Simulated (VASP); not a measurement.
Method: PBEsol GGA, VASP's PBE PAW potentials (set 64) (plane waves; VASP).

Input for VASP

POSCAR:
```
BaTiO3
1
    4.0080567871     0.0000000000     0.0000000000
    0.0000000000     4.0083374008     0.0000000000
    0.0000000000     0.0000000000     4.0319889381
Ba Ti O
1 1 3
Direct
  0.0000000000   0.0000000000   0.0049815169
  0.5000000000   0.5000000000   0.5222209630
  0.5000000000   0.5000000000   0.9749268066
  0.0000000000   0.5000000000   0.4865643564
  0.5000000000   0.0000000000   0.4876823572
```

INCAR:
```
GGA = PS
LCHARG = F
LMAXMIX = 4   # l cut-off of mixed one-centre charges
LASPH = T   # aspherical one-centre terms
EDIFFG = -0.01   # ionic stop
ISMEAR = 0
SYSTEM = BaTiO3
LATTICE_CONSTRAINTS = .FALSE. .FALSE. .TRUE.
LWAVE = F
SIGMA = 0.05
NSW = 30
ISIF = 3   # ions, shape and volume
PREC = Accurate
ENCUT = 620   # plane-wave cut-off (eV)
IBRION = 2
LREAL = F
NELM = 100   # most electronic steps
EDIFF = 1E-6   # SCF stop (eV)
ALGO = Normal   # blocked Davidson
```

File KPOINTS:
```
Automatic mesh
0
Gamma
6 6 6
0 0 0
```

POTCAR, in this order: Ba_sv Ti_sv O (PBE.64 set). Program: vasp_std.

The run wrote:

### OSZICAR
```
       N       E                     dE             d eps       ncg     rms          rms(c)
DAV:   1     0.490268895256E+03    0.49027E+03   -0.23613E+04  3072   0.205E+03
DAV:   2     0.645365702690E+01   -0.48382E+03   -0.47575E+03  3632   0.520E+02
DAV:   3    -0.496134541815E+02   -0.56067E+02   -0.53276E+02  4480   0.158E+02
DAV:   4    -0.520142334031E+02   -0.24008E+01   -0.23992E+01  4448   0.316E+01
DAV:   5    -0.520971981492E+02   -0.82965E-01   -0.82961E-01  4368   0.427E+00    0.236E+01
DAV:   6    -0.422123595206E+02    0.98848E+01   -0.69707E+01  4808   0.771E+01    0.103E+01
DAV:   7    -0.421657758183E+02    0.46584E-01   -0.11639E+01  3976   0.251E+01    0.677E+00
DAV:   8    -0.419980479059E+02    0.16773E+00   -0.13650E+00  4120   0.116E+01    0.239E+00
DAV:   9    -0.420068282211E+02   -0.87803E-02   -0.19432E-01  3752   0.322E+00    0.105E+00
DAV:  10    -0.419983985594E+02    0.84297E-02   -0.84011E-02  4200   0.270E+00    0.446E-01
DAV:  11    -0.419965044467E+02    0.18941E-02   -0.18530E-02  4472   0.997E-01    0.120E-01
DAV:  12    -0.419962974092E+02    0.20704E-03   -0.14840E-03  3768   0.370E-01    0.367E-02
DAV:  13    -0.419963355426E+02   -0.38133E-04   -0.65371E-04  4208   0.242E-01    0.587E-02
DAV:  14    -0.419962879889E+02    0.47554E-04   -0.20772E-04  4256   0.112E-01    0.116E-02
DAV:  15    -0.419962870748E+02    0.91409E-06   -0.14183E-05  4320   0.256E-02    0.440E-03
DAV:  16    -0.419962875390E+02   -0.46418E-06   -0.26007E-06  2592   0.149E-02
   1 F= -.41996288E+02 E0= -.41996288E+02  d E =-.419963E+02
       N       E                     dE             d eps       ncg     rms          rms(c)
DAV:   1    -0.419933304761E+02    0.29566E-02   -0.51024E-01  3688   0.969E+00    0.343E-01
DAV:   2    -0.419973525779E+02   -0.40221E-02   -0.50942E-02  3112   0.151E+00    0.233E-01
DAV:   3    -0.419972469197E+02    0.10566E-03   -0.25141E-03  4464   0.396E-01    0.112E-01
DAV:   4    -0.419971826802E+02    0.64240E-04   -0.51888E-04  4416   0.188E-01    0.468E-02
DAV:   5    -0.419971784596E+02    0.42206E-05   -0.13504E-04  4440   0.909E-02    0.213E-02
DAV:   6    -0.419971788542E+02   -0.39457E-06   -0.10430E-05  4632   0.310E-02    0.115E-02
DAV:   7    -0.419971785840E+02    0.27020E-06   -0.35654E-06  3856   0.180E-02
   2 F= -.41997179E+02 E0= -.41997179E+02  d E =-.891045E-03
       N       E                     dE             d eps       ncg     rms          rms(c)
DAV:   1    -0.419970886696E+02    0.90185E-04   -0.19906E-02  3688   0.192E+00    0.672E-02
DAV:   2    -0.419972412689E+02   -0.15260E-03   -0.19544E-03  3136   0.297E-01    0.449E-02
DAV:   3    -0.419972366287E+02    0.46402E-05   -0.95084E-05  4424   0.779E-02    0.212E-02
DAV:   4    -0.419972342205E+02    0.24082E-05   -0.20119E-05  4488   0.371E-02    0.902E-03
DAV:   5    -0.419972342248E+02   -0.43065E-08   -0.49700E-06  3848   0.177E-02
   3 F= -.41997234E+02 E0= -.41997234E+02  d E =-.946686E-03
       N       E                     dE             d eps       ncg     rms          rms(c)
DAV:   1    -0.419980394096E+02   -0.80519E-03   -0.16531E-01  3632   0.550E+00    0.303E-01
DAV:   2    -0.419981474344E+02   -0.10802E-03   -0.19383E-02  3192   0.109E+00    0.147E-01
DAV:   3    -0.419978800736E+02    0.26736E-03   -0.21206E-03  4656   0.322E-01    0.684E-02
DAV:   4    -0.419978004686E+02    0.79605E-04   -0.48201E-04  4808   0.191E-01    0.433E-02
DAV:   5    -0.419977980072E+02    0.24614E-05   -0.66590E-05  4600   0.698E-02    0.207E-02
DAV:   6    -0.419978021254E+02   -0.41182E-05   -0.18207E-05  5016   0.265E-02    0.107E-02
DAV:   7    -0.419978041099E+02   -0.19844E-05   -0.24810E-06  3520   0.128E-02    0.258E-03
DAV:   8    -0.419978044313E+02   -0.32145E-06   -0.32089E-07  1712   0.487E-03
   4 F= -.41997804E+02 E0= -.41997804E+02  d E =-.570206E-03
       N       E                     dE             d eps       ncg     rms          rms(c)
DAV:   1    -0.419986798031E+02   -0.87569E-03   -0.38142E-01  3632   0.836E+00    0.463E-01
DAV:   2    -0.419989278386E+02   -0.24804E-03   -0.44558E-02  3192   0.166E+00    0.223E-01
DAV:   3    -0.419983062239E+02    0.62161E-03   -0.48689E-03  4720   0.488E-01    0.103E-01
DAV:   4    -0.419981230797E+02    0.18314E-03   -0.10935E-03  4816   0.287E-01    0.653E-02
DAV:   5    -0.419981157978E+02    0.72819E-05   -0.15203E-04  4568   0.106E-01    0.309E-02
DAV:   6    -0.419981239022E+02   -0.81044E-05   -0.41526E-05  5016   0.399E-02    0.160E-02
DAV:   7    -0.419981276575E+02   -0.37554E-05   -0.56455E-06  3800   0.195E-02    0.360E-03
DAV:   8    -0.419981281491E+02   -0.49158E-06   -0.71516E-07  2072   0.693E-03
   5 F= -.41998128E+02 E0= -.41998128E+02  d E =-.893924E-03
       N       E                     dE             d eps       ncg     rms          rms(c)
DAV:   1    -0.419981190917E+02    0.85658E-05   -0.55240E-02  3072   0.194E+00    0.549E-02
DAV:   2    -0.419982643104E+02   -0.14522E-03   -0.21699E-03  3560   0.341E-01    0.417E-02
DAV:   3    -0.419982565988E+02    0.77116E-05   -0.12261E-04  4224   0.811E-02    0.222E-02
DAV:   4    -0.419982514691E+02    0.51297E-05   -0.22691E-05  4672   0.438E-02    0.132E-02
DAV:   5    -0.419982511328E+02    0.33633E-06   -0.50770E-06  3864   0.182E-02
   6 F= -.41998251E+02 E0= -.41998251E+02  d E =-.122984E-03
       N       E                     dE             d eps       ncg     rms          rms(c)
DAV:   1    -0.419981915142E+02    0.59955E-04   -0.38132E-02  3072   0.161E+00    0.456E-02
DAV:   2    -0.419982924315E+02   -0.10092E-03   -0.14938E-03  3560   0.282E-01    0.347E-02
DAV:   3    -0.419982872947E+02    0.51368E-05   -0.83512E-05  4216   0.668E-02    0.184E-02
DAV:   4    -0.419982839297E+02    0.33650E-05   -0.15719E-05  4672   0.363E-02    0.112E-02
DAV:   5    -0.419982837755E+02    0.15422E-06   -0.34593E-06  3464   0.153E-02
   7 F= -.41998284E+02 E0= -.41998284E+02  d E =-.155626E-03
       N       E                     dE             d eps       ncg     rms          rms(c)
DAV:   1    -0.419984116905E+02   -0.12776E-03   -0.25661E-02  3080   0.147E+00    0.114E-01
DAV:   2    -0.419983387345E+02    0.72956E-04   -0.12856E-03  3424   0.299E-01    0.511E-02
DAV:   3    -0.419982954768E+02    0.43258E-04   -0.23471E-04  4472   0.105E-01    0.179E-02
DAV:   4    -0.419982929412E+02    0.25355E-05   -0.45945E-05  4760   0.455E-02    0.124E-02
DAV:   5    -0.419982935074E+02   -0.56616E-06   -0.49809E-06  3720   0.216E-02
   8 F= -.41998294E+02 E0= -.41998294E+02  d E =-.973189E-05
       N       E                     dE             d eps       ncg     rms          rms(c)
DAV:   1    -0.419983334110E+02   -0.40470E-04   -0.62189E-03  3104   0.724E-01    0.577E-02
DAV:   2    -0.419983175836E+02    0.15827E-04   -0.31988E-04  3408   0.151E-01    0.260E-02
DAV:   3    -0.419983071684E+02    0.10415E-04   -0.58305E-05  4384   0.520E-02    0.102E-02
DAV:   4    -0.419983056762E+02    0.14922E-05   -0.11767E-05  4232   0.255E-02    0.530E-03
DAV:   5    -0.419983053737E+02    0.30244E-06   -0.13360E-06  2048   0.117E-02
   9 F= -.41998305E+02 E0= -.41998305E+02  d E =-.215982E-04
```

File OUTCAR:
```
------------------------ aborting loop because EDIFF is reached ----------------------------------------
  FORCE on cell =-STRESS in cart. coord.  units (eV):
  Direction    XX          YY          ZZ          XY          YZ          ZX
  --------------------------------------------------------------------------------------
  Total       -1.2059398     -1.2124853      0.0290344      0.0000000      0.0000000      0.0000000
  in kB      -29.9657774    -30.1284234      0.7214598      0.0000000      0.0000000      0.0000000
  external PRESSURE =     -19.7909136 kB  Pullay stress =       0.0000000 kB
  volume of cell :       64.48
      direct lattice vectors                 reciprocal lattice vectors
     4.008056787  0.000000000  0.000000000     0.249497463  0.000000000  0.000000000
     0.000000000  4.008337401  0.000000000     0.000000000  0.249479996  0.000000000
     0.000000000  0.000000000  4.013400683     0.000000000  0.000000000  0.249165254
 POSITION                                       TOTAL-FORCE (eV/Angst)
 -----------------------------------------------------------------------------------
      0.00000      0.00000      0.01344         0.000000      0.000000     -0.005433
      2.00403      2.00417      2.07778         0.000000      0.000000      0.001030
      2.00403      2.00417      3.92758         0.000000      0.000000     -0.005795
      0.00000      2.00417      1.96015         0.000000      0.000000      0.003968
      2.00403      0.00000      1.95975         0.000000      0.000000      0.006229
 -----------------------------------------------------------------------------------
    total drift:                                0.000000      0.000000      0.000186
  FREE ENERGIE OF THE ION-ELECTRON SYSTEM (eV)
  ---------------------------------------------------
  free  energy   TOTEN  =       -41.9983053737 eV

  energy  without entropy=      -41.9983053737  energy(sigma->0) =      -41.99830537

 reached required accuracy - stopping structural energy minimisation
```
(Selected blocks of OUTCAR.)

### CONTCAR
```
BaTiO3
   1.00000000000000
     4.0080567871000001    0.0000000000000000    0.0000000000000000
     0.0000000000000000    4.0083374008000003    0.0000000000000000
     0.0000000000000000    0.0000000000000000    4.0134006829184141
  Ba              Ti              O
     1     1     3
Direct
     0.0000000000000000    0.0000000000000000    0.0033476082967102
     0.5000000000000000    0.5000000000000000    0.5177096760184213
     0.5000000000000000    0.5000000000000000    0.9786154394154107
     0.0000000000000000    0.5000000000000000    0.4884008430055468
     0.5000000000000000    0.0000000000000000    0.4883024333639219
```

The compound is BaTiO3 in the tetragonal perovskite structure. This cell is a film held at an in-plane strain of +1 % and +1 %. Symmetry was kept, so distortions that lower it aren't found.
